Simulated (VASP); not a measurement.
OSZICAR of a VASP run on EuS (rock salt):

OSZICAR:
```
       N       E                     dE             d eps       ncg     rms          rms(c)
DAV:   1     0.807591299768E+02    0.80759E+02   -0.59051E+03   638   0.111E+03
DAV:   2     0.932125100297E+00   -0.79827E+02   -0.74956E+02   947   0.295E+02
DAV:   3    -0.686809469592E+01   -0.78002E+01   -0.75948E+01  1013   0.706E+01
DAV:   4    -0.702143448763E+01   -0.15334E+00   -0.15310E+00  1025   0.878E+00
DAV:   5    -0.702428478600E+01   -0.28503E-02   -0.28493E-02  1112   0.115E+00    0.102E+01
DAV:   6    -0.642030845545E+01    0.60398E+00   -0.20235E+00  1020   0.757E+00    0.800E+00
DAV:   7    -0.642609653823E+01   -0.57881E-02   -0.22354E-01  1100   0.307E+00    0.449E+00
DAV:   8    -0.643041207261E+01   -0.43155E-02   -0.26082E-02   775   0.169E+00    0.542E-01
DAV:   9    -0.643046500132E+01   -0.52929E-04   -0.14293E-03   974   0.426E-01    0.157E-01
DAV:  10    -0.643074362031E+01   -0.27862E-03   -0.14239E-03   760   0.296E-01    0.128E-01
DAV:  11    -0.643065804401E+01    0.85576E-04   -0.42515E-04  1038   0.139E-01    0.802E-03
DAV:  12    -0.643066165190E+01   -0.36079E-05   -0.95965E-06   779   0.333E-02    0.151E-02
DAV:  13    -0.643066309174E+01   -0.14398E-05   -0.41238E-06   775   0.244E-02    0.364E-03
DAV:  14    -0.643066313639E+01   -0.44654E-07   -0.24551E-07   896   0.393E-03
   1 F= -.64306631E+01 E0= -.64306631E+01  d E =-.801473E-16
```

Question: Which electronic solver shows in the log?

Answer: It is blocked Davidson (ALGO = Normal, or the opening steps of other solvers). The INCAR had ALGO = Normal.

Question: Can the final energy be trusted as converged?

Answer: The calculation finished and met its thresholds. It stopped with EDIFF = 1E-7, NELM = 100 (vdW-DF2, plane waves, VASP's PBE PAW potentials (set 64)). The 4f electrons are frozen in the core of the lanthanide potential, so 4f levels, which can set the real gap, and their magnetism are missing.

The compound is EuS in the rock salt structure. This cell is one point of a volume scan, at 1.03 of the reference volume.
